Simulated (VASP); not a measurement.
# Co3W (P-6m2) in VASP: notebook

Runs on Co3W. Level: PBE. Tasks: single point, relaxation of cell and atoms.

Program: VASP 6.6.1. These are calculated values, not measurements. Logs are shortened: lines on timing, memory, paths and dates and some standing lists are left out, and cuts for length are marked.

## (1) The cell of the first run

Symmetry: P-6m2, No. 187, hexagonal system. Conventional cell: a = 2.617 Å, b = 2.617 Å, c = 8.216 Å, α = 90.00°, β = 90.00°, γ = 120.00°. Co (site symmetry 3m) has 3 W at 2.55 Å and 9 Co at 2.55 to 2.62 Å within 3.4 Å. Within 3.4 Å of Co (site symmetry -6m2) lie 12 Co at 2.55 to 2.62 Å. Within 3.4 Å of W (site symmetry -6m2) lie 6 Co at 2.55 Å and 6 W at 2.62 Å.

## (2) Single point, PBE, collinear spin, ferrimagnetic start

INCAR reads:

```
SYSTEM = Co3W
  PREC = Accurate
  ENCUT = 600
  EDIFF = 1E-6
  ISMEAR = 0
  SIGMA = 0.1
  LREAL = .FALSE.
  LASPH = .TRUE.
  NELM = 200
  ALGO = Normal
  ISIF = 2
  LWAVE = .FALSE.
  LCHARG = .FALSE.
  ISPIN = 2
  MAGMOM = -3 3 3 0
  LORBIT = 11
  LMAXMIX = 4
  GGA = PE
  NBANDS = 32
  GGA_COMPAT = .FALSE.
```

KPOINTS reads:

```
regular mesh
0
G
  6 6 2
  0 0 0
```

POSCAR reads:

```
Co3W
1.0
    2.6166875800      0.0000000000      0.0000000000
   -1.3083437900      2.2661179200      0.0000000000
    0.0000000000      0.0000000000      8.2155806700
Co W
3 1
Direct
    0.3333333300      0.6666666700      0.7500000000
    0.3333333300      0.6666666700      0.2500000000
    0.6666666700      0.3333333300      0.0000000000
    0.6666666700      0.3333333300      0.5000000000
```

Potentials or basis: VASP PAW PBE potentials, release 64 (Co, W_sv).

The run is started by

```bash
$ cat potpaw_PBE.64/Co/POTCAR potpaw_PBE.64/W_sv/POTCAR > POTCAR
$ mpirun -np 1 vasp_std > vasp.out
```

OUTCAR:

```text
SYSTEM = Co3W
   PREC = Accurate
   ENCUT = 600
   EDIFF = 1E-6
   ISMEAR = 0
   LREAL = .FALSE.
   LASPH = .TRUE.
   NELM = 200
   ISIF = 2
   ISPIN = 2
   LORBIT = 11
   GGA = PE

 ion  position               nearest neighbor table
   1  0.333  0.667  0.750-   3 2.55   4 2.55   3 2.55   4 2.55   3 2.55   4 2.55
   2  0.333  0.667  0.250-   3 2.55   4 2.55   3 2.55   4 2.55   3 2.55   4 2.55
   3  0.667  0.333  0.000-   1 2.55   2 2.55   1 2.55   2 2.55   1 2.55   2 2.55
   4  0.667  0.333  0.500-   1 2.55   2 2.55   1 2.55   2 2.55   1 2.55   2 2.55

  LATTYP: Found a hexagonal cell.
 ALAT       =     2.6166875800
 C/A-ratio  =     3.1396872645

  Lattice vectors:

 A1 = (   2.6166875800,   0.0000000000,   0.0000000000)
 A2 = (  -1.3083437900,   2.2661179200,   0.0000000000)
 A3 = (   0.0000000000,   0.0000000000,   8.2155806700)

Analysis of symmetry for initial positions (statically):
=====================================================================
 Subroutine PRICEL returns:
 Original cell was already a primitive cell.

 Routine SETGRP: Setting up the symmetry group for a
 hexagonal supercell.

 Subroutine GETGRP returns: Found 12 space group operations
 (whereof 12 operations were pure point group operations)
 out of a pool of 24 trial point group operations.

The static configuration has the point symmetry D_3h.

Analysis of symmetry for dynamics (positions and initial velocities):
=====================================================================
 Subroutine PRICEL returns:
 Original cell was already a primitive cell.

 Routine SETGRP: Setting up the symmetry group for a
 hexagonal supercell.

 Subroutine GETGRP returns: Found 12 space group operations
 (whereof 12 operations were pure point group operations)
 out of a pool of 24 trial point group operations.

The dynamic configuration has the point symmetry D_3h.

Analysis of structural, dynamic, and magnetic symmetry:
=====================================================================
 Subroutine PRICEL returns:
 Original cell was already a primitive cell.

 Routine SETGRP: Setting up the symmetry group for a
 hexagonal supercell.

 Subroutine GETGRP returns: Found  6 space group operations
 (whereof  6 operations were pure point group operations)
 out of a pool of 24 trial point group operations.

The overall configuration has the point symmetry C_3v.

 Subroutine INISYM returns: Found  6 space group operations
 (whereof  6 operations are pure point group operations),
 and found     1 'primitive' translations

[... 113 lines left out ...]
   LHFCALC =     F    Hartree Fock is set to
   AEXX    =    0.0000 exact exchange contribution
   IVDW    =     0    specifies the selected vdW correction
   LEPSILON=     F    determine dielectric tensor
   LRPA    =     F    only Hartree local field effects (RPA)
 spin polarized calculation
 Gauss-broadening in eV      SIGMA  =   0.10
  energy-cutoff  :      600.00
  volume of cell :       48.72
 maximum number of plane-waves:      1652
 NGX is ok and might be reduce to    24
   NGX = 11   NGY = 11   NGZ = 33

 number of electron      41.0000005 magnetization       2.9180348

 Free energy of the ion-electron system (eV)
  ---------------------------------------------------
  ext. energy  EPLUGINS =         0.00000000
  ---------------------------------------------------
  free energy    TOTEN  =       -33.06378794 eV

  energy without entropy =      -33.03729331  energy(sigma->0) =      -33.05054063

 E-fermi :  10.3515     XC(G=0): -13.3952

 val. band max:       10.3423627378   @ k =   0.5000   0.0000   0.0000
 cond. band min:      10.3962172560   @ k =   0.3333   0.1667   0.0000
 fundamental gap:      0.0538545182
 Fermi energy:        10.3514673217

 spin component 1

 k-point     1 :       0.0000    0.0000    0.0000
  band No.  band energies     occupation
      1     -63.3362      1.00000
      2     -27.7124      1.00000
      3     -26.6473      1.00000
      4     -26.6473      1.00000
      5       1.2869      1.00000
      6       3.4456      1.00000
[... 479 lines left out ...]
     31      20.7890      0.00000
     32      20.9571      0.00000
 Fermi energy:        10.3514673217

 spin component 2

 k-point     1 :       0.0000    0.0000    0.0000
  band No.  band energies     occupation
      1     -63.4092      1.00000
      2     -27.8231      1.00000
      3     -26.7318      1.00000
      4     -26.7318      1.00000
      5       1.1983      1.00000
      6       3.3824      1.00000
[... 479 lines left out ...]
     31      21.0994      0.00000
     32      21.1568      0.00000

------------------------ aborting loop because EDIFF is reached ----------------------------------------

  FORCE on cell =-STRESS in cart. coord.  units (eV):
  Direction    XX          YY          ZZ          XY          YZ          ZX
  --------------------------------------------------------------------------------------
  -------------------------------------------------------------------------------------
  Total        1.9356324      1.9356324      1.1109601      0.0000000      0.0000000      0.0000000
  in kB       63.6591492     63.6591494     36.5372956      0.0000000      0.0000000      0.0000000
  external PRESSURE =      54.6185314 kB  Pullay stress =       0.0000000 kB

 VOLUME and BASIS-vectors are now :
 -----------------------------------------------------------------------------
  energy-cutoff  :      600.00
  volume of cell :       48.72
      direct lattice vectors                 reciprocal lattice vectors
     2.616687580  0.000000000  0.000000000     0.382162551  0.220641651  0.000000000
    -1.308343790  2.266117920  0.000000000     0.000000000  0.441283303  0.000000000
     0.000000000  0.000000000  8.215580670     0.000000000  0.000000000  0.121719942

 POSITION                                       TOTAL-FORCE (eV/Angst)
 -----------------------------------------------------------------------------------
     -0.00000      1.51075      6.16169         0.000000     -0.000000      1.085579
     -0.00000      1.51075      2.05390         0.000000     -0.000000     -1.085095
      1.30834      0.75537      0.00000         0.000000     -0.000000      0.000524
      1.30834      0.75537      4.10779        -0.000000      0.000000     -0.001009
 -----------------------------------------------------------------------------------
    total drift:                               -0.000012      0.000007     -0.000102

  FREE ENERGIE OF THE ION-ELECTRON SYSTEM (eV)
  ---------------------------------------------------
  free  energy   TOTEN  =       -33.0637879442 eV

  energy  without entropy=      -33.0372933134  energy(sigma->0) =      -33.05054063

 total charge

# of ion       s       p       d       tot
------------------------------------------
    1        0.475   0.501   7.312   8.288
    2        0.475   0.501   7.313   8.288
    3        0.448   0.423   7.199   8.070
    4        2.462   6.368   3.589  12.419
--------------------------------------------------
tot          3.860   7.792  25.414  37.066

 magnetization (x)

# of ion       s       p       d       tot
------------------------------------------
    1       -0.006  -0.033   0.841   0.802
    2       -0.006  -0.033   0.840   0.801
    3       -0.009  -0.039   1.662   1.614
    4       -0.011  -0.033  -0.138  -0.181
--------------------------------------------------
tot         -0.033  -0.137   3.206   3.036
```

Run time: 66 s. Hardware: 1 thread of AMD EPYC 9R45 (Zen 5), shared host; peak memory 0.21 GiB.

What came out:

| Quantity | Value |
| --- | --- |
| Free energy | -33.0638 eV |
| Pressure | 5.5 GPa |
| Largest force | 1.086 eV/Å |
| Net moment | 2.92 μB per cell |
| Site moments | Co +0.80, +1.61 (each value once); W -0.18 μB |
| Valence electrons inside the program's atomic spheres | Co 8.29, 8.07 (each value once); W 12.42 |

Forces on the atoms (eV/Å):
```
Co   0.000  0.000  1.086
Co   0.000  0.000 -1.085
Co   0.000  0.000  0.001
W    0.000  0.000 -0.001
```

Levels at points of the mesh, in eV from the Fermi level:
Spin up:
| k point | band 18 | band 19 | band 20 | band 21 | band 22 | band 23 | band 24 | band 25 | band 26 | band 27 |
| --- | --- | --- | --- | --- | --- | --- | --- | --- | --- | --- |
| (0.00, 0.00, 0.00) | -1.54 | -1.54 | -1.36 | -1.36 | -0.83 | -0.83 | 0.21 | 0.21 | 0.70 | 4.19 |
| (0.50, 0.00, 0.00) | -0.77 | -0.57 | -0.36 | -0.36 | -0.01 | 1.84 | 2.10 | 2.67 | 2.87 | 5.43 |
| (0.00, 0.00, 0.50) | -1.53 | -1.20 | -1.20 | -1.17 | -1.01 | -1.01 | -0.81 | 0.23 | 0.23 | 4.19 |
| (0.50, 0.00, 0.50) | -0.78 | -0.36 | -0.36 | -0.15 | -0.05 | 0.85 | 2.64 | 2.67 | 2.81 | 6.26 |
Spin down:
| k point | band 16 | band 17 | band 18 | band 19 | band 20 | band 21 | band 22 | band 23 |
| --- | --- | --- | --- | --- | --- | --- | --- | --- |
| (0.00, 0.00, 0.00) | -1.06 | -0.96 | -0.55 | -0.55 | -0.53 | -0.53 | 0.60 | 0.61 |
| (0.50, 0.00, 0.00) | -0.59 | -0.04 | 0.13 | 0.66 | 0.73 | 0.75 | 1.02 | 2.18 |
| (0.00, 0.00, 0.50) | -0.95 | -0.94 | -0.80 | -0.80 | -0.68 | -0.08 | -0.08 | 0.11 |
| (0.50, 0.00, 0.50) | -0.58 | 0.42 | 0.44 | 0.47 | 0.66 | 0.74 | 1.01 | 1.49 |

Caveat: the k points lie up to 0.46 Å⁻¹ apart; spin-orbit coupling is left out, which moves the levels of the heavy elements; forces of over 1 eV/Å act on the atoms, so gaps and moduli don't describe the material at rest.

## (3) Single point, PBE, collinear spin, ferrimagnetic start

This run uses another cell than the first one, of 12.39 Å³/atom.

INCAR reads:

```
ALGO     = Normal         # electronic algorithm
EDIFF    = 1E-6           # SCF threshold, eV
ENCUT    = 600            # plane-wave cutoff, eV
GGA      = PE             # functional
GGA_COMPAT= F            
ISIF     = 2              # what is computed and relaxed
ISMEAR   = 0              # smearing method
ISPIN    = 2              # spin polarisation
LASPH    = T              # aspherical terms in the spheres
LCHARG   = F              # write CHGCAR
LMAXMIX  = 4              # l up to which the mixer works
LORBIT   = 11             # projections on sites
LREAL    = F              # projectors in reciprocal space
LWAVE    = F              # write WAVECAR
MAGMOM   = -3 3 3 0       # initial moments
NBANDS   = 32             # bands
NELM     = 200            # most SCF steps
PREC     = Accurate       # precision mode
SIGMA    = 0.1            # smearing width, eV
```

KPOINTS reads:

```
k-points
0
Gamma
  6 6 2
```

POSCAR reads:

```
Co3W
1.0
    2.6347853466      0.0000000000      0.0000000000
   -1.3173926733      2.2817910436      0.0000000000
    0.0000000000      0.0000000000      8.2427874476
Co W
3 1
Direct
    0.3333333333      0.6666666667      0.7634546634
    0.3333333333      0.6666666667      0.2365459782
    0.6666666667      0.3333333333      0.0000002571
    0.6666666667      0.3333333333      0.4999991013
```

Potentials or basis: VASP PAW PBE potentials, release 64 (Co, W_sv).

The run is started by

```bash
$ cat potpaw_PBE.64/Co/POTCAR potpaw_PBE.64/W_sv/POTCAR > POTCAR
$ mpirun -np 1 vasp_std > vasp.out
```

It took 67 s on 1 thread of AMD EPYC 9R45 (Zen 5), shared host; peak memory 0.21 GiB.

The run converged. Its results:

* Free energy: -33.2011 eV
* Pressure: 0.0 GPa
* Largest force: 0.028 eV/Å
* Net moment: 3.74 μB per cell
* Site moments: Co +1.21, +1.60 (each value once); W -0.16 μB
* Valence electrons inside the program's atomic spheres: Co 8.22, 8.14 (each value once); W 12.29

Forces in eV/Å, atoms in the order of the input:
```
Co   0.000  0.000  0.028
Co   0.000  0.000 -0.027
Co   0.000  0.000  0.000
W    0.000  0.000  0.000
```

Stress tensor (GPa, compression positive):
```
 0.22  0.00  0.00
 0.00  0.22  0.00
 0.00  0.00 -0.48
```

Levels at points of the mesh, in eV from the Fermi level:
Spin up:
```csv
k point,band 19,band 20,band 21,band 22,band 23,band 24,band 25,band 26,band 27,band 28
"(0.00, 0.00, 0.00)",-1.64,-1.30,-1.30,-0.84,-0.84,0.02,0.02,0.65,4.02,4.02
"(0.50, 0.00, 0.00)",-0.79,-0.63,-0.62,-0.11,1.65,2.02,2.35,2.66,5.05,7.02
"(0.00, 0.00, 0.50)",-1.47,-1.10,-1.10,-1.07,-1.07,-0.73,0.05,0.05,4.02,4.02
"(0.50, 0.00, 0.50)",-0.63,-0.62,-0.45,-0.02,0.70,2.35,2.49,2.60,5.77,7.02
```
Spin down:
```
           k point  band 15  band 16  band 17  band 18  band 19  band 20  band 21  band 22
(0.00, 0.00, 0.00)    -0.95    -0.95    -0.66    -0.45    -0.45    -0.42    -0.42     0.57
(0.50, 0.00, 0.00)    -0.42    -0.42     0.07     0.23     0.74     0.76     0.88     0.97
(0.00, 0.00, 0.50)    -0.75    -0.75    -0.75    -0.75    -0.65    -0.63     0.01     0.01
(0.50, 0.00, 0.50)    -0.54    -0.54     0.25     0.58     0.62     0.75     0.91     0.96
```

Caveat: the k points lie up to 0.46 Å⁻¹ apart; spin-orbit coupling is left out, which moves the levels of the heavy elements.

[end of part 1 of 2]
